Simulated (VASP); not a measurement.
Consider the following.

```
CELL_PARAMETERS angstrom
      2.85971     0.00000     0.00000
      0.00000     2.85971     0.00000
      0.00000     0.00000     2.85971
ATOMIC_POSITIONS crystal
  Al 0.48933 0.50375 0.50288
  Ni 0.01067 0.99625 0.99712
```

These are PBE GGA, VASP's PBE PAW potentials (set 64) (plane waves; VASP) values and carry that method's errors. Settings: 300 eV cut-off, 9×9×9 Γ-centred mesh, Gaussian smearing of 0.10 eV, potentials Al Ni.

At this cut-off the stress carries a Pulay error, which pulls relaxed volumes low.

Problem. Estimate the energy per atom (σ→0), pressure, largest force.

Solution. 
```
Property                       Result
---------------------  --------------
energy per atom (σ→0)  -5254 meV/atom
pressure                     6.12 GPa
largest force              0.438 eV/Å
```

The structure comes from a computed database's AlNi entry; how it stands against other phases isn't given here. The cell was not relaxed at this level, atoms are displaced from their ideal sites. The run is not spin-polarised, so no magnetic state was tried. The electron count is odd and the run is not spin-polarised, which forces a metal.
